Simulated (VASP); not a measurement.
Level of theory: PBE GGA with D3 dispersion (Becke-Johnson damping), VASP's PBE PAW potentials (set 64) (plane waves; VASP 6.6.1).

Gaps are without spin-orbit coupling.

Order these relaxed crystals by band gap, smallest first: SrTe, Fm-3m (225); Se, P3_121 (152); MoSe2, P6_3/mmc (194); BeS, F-43m (216).

Se, P3_121 (152) (0.47 eV), MoSe2, P6_3/mmc (194) (0.72 eV), SrTe, Fm-3m (225) (1.65 eV), BeS, F-43m (216) (3.06 eV)
